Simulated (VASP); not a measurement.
Level of theory: PBE GGA, VASP's PBE PAW potentials (set 64) (plane waves; VASP).

VASP input:

INCAR:
```
! general
SYSTEM  =  Li2S
PREC    =  Accurate
ENCUT   =  520   ! plane-wave cut-off (eV)
LREAL   =  .FALSE.   ! projection in real space or not
LASPH   =  .TRUE.   ! aspherical one-centre terms

! electronic loop
EDIFF   =  1E-6   ! SCF stop (eV)
NELM    =  100   ! most electronic steps
ALGO    =  Normal   ! blocked Davidson

! smearing
ISMEAR  =  0
SIGMA   =  0.05

! functional
GGA     =  PE   ! PBE

! ions
IBRION  =  2   ! conjugate gradients
NSW     =  60
ISIF    =  3
EDIFFG  =  -0.02

! output
LWAVE   =  .FALSE.
LCHARG  =  .FALSE.
```

**POSCAR**
```
Li2S
1.0
  0.0000000000   2.8600000000   2.8600000000
  2.8600000000   0.0000000000   2.8600000000
  2.8600000000   2.8600000000   0.0000000000
Li S
2 1
Cart
  1.4300000000   1.4300000000   1.4300000000
  4.2900000000   4.2900000000   4.2900000000
  0.0000000000   0.0000000000   0.0000000000
```

KPOINTS:
```
Automatic mesh
0
Gamma
6 6 6
0 0 0
```

POTCAR, in this order: Li_sv S (PBE.64 set). Program: vasp_std.

What will the output report for the number of irreducible k-points (NKPTS), number of bands (NBANDS), largest plane-wave count, number of space-group operations, FFT grid (NGX, NGY, NGZ)?

- number of irreducible k-points (NKPTS) = 16
- number of bands (NBANDS) = 10
- largest plane-wave count = 1283
- number of space-group operations = 48
- FFT grid (NGX, NGY, NGZ) = 30 × 30 × 30

The compound is Li2S in the antifluorite structure. This run relaxes it. Symmetry was kept, so distortions that lower it aren't found.
